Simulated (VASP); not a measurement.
Data:

```
CELL_PARAMETERS angstrom
      1.46422    -2.53611     0.00000
      1.46422     2.53611     0.00000
      0.00000     0.00000     4.64226
ATOMIC_POSITIONS crystal
  Ti 0.33333 0.66667 0.25000
  Ti 0.73496 0.40163 0.75000
```

Calculation: PBE GGA, VASP's PBE PAW potentials (set 64) (plane waves; VASP). Settings: 480 eV cut-off, 14×14×8 Γ-centred mesh, first-order Methfessel-Paxton smearing of 0.10 eV, potentials Ti_sv.

Task: Which forces act on the atoms, in eV/Å?

Result: 
| atom | Fx | Fy | Fz |
|---|---|---|---|
| Ti1 | 0.301 | -0.022 | 0.000 |
| Ti2 | -0.301 | 0.022 | 0.000 |

Task: Give the stress tensor in GPa (positive for a compressed cell).

Result: 
```
 0.44  -2.19   0.00
-2.19   0.03   0.00
 0.00   0.00   0.79
```
The pressure is its mean diagonal, 0.42 GPa.

The compound is Ti in the hcp structure. This cell was strained or had an atom moved on purpose.
